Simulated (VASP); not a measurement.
Calculation: AM05 GGA, VASP's PBE PAW potentials (set 64) (plane waves; VASP).

VASP ran on this input.

KPOINTS:
```
kpoints
0
Gamma
  13 13 11
```

POSCAR:
```
AlB2
1
    1.4984004751    -2.5953052937     0.0000000000
    1.4984004751     2.5953052937     0.0000000000
   -0.0000000000    -0.0000000000     3.2618331614
Al B
1 2
Direct
  0.0000000000   0.0000000000   0.0000000000
  0.3333330000   0.6666670000   0.5000000000
  0.6666670000   0.3333330000   0.5000000000
```

**INCAR**
```
ALGO=Normal
EDIFF=1E-7
ENCUT=520
GGA=AM
ISIF=2
ISMEAR=-5
LASPH=T
LCHARG=T
LEFG=T
LORBIT=11
LREAL=F
LWAVE=F
NEDOS=601
NELM=100
PREC=Accurate
SYSTEM=AlB2
```

POTCAR, in this order: Al B (PBE.64 set). Program: vasp_std.

What will the output report for the number of irreducible k-points (NKPTS), largest plane-wave count, number of space-group operations, FFT grid (NGX, NGY, NGZ)?

The number of irreducible k-points (NKPTS) comes out as 126 and the largest plane-wave count is 702. The number of space-group operations is 24. The FFT grid (NGX, NGY, NGZ) is 24 × 24 × 24.

The compound is AlB2 in the AlB2 type structure. It was relaxed first. The electron count is odd and the run is not spin-polarised, which forces a metal.
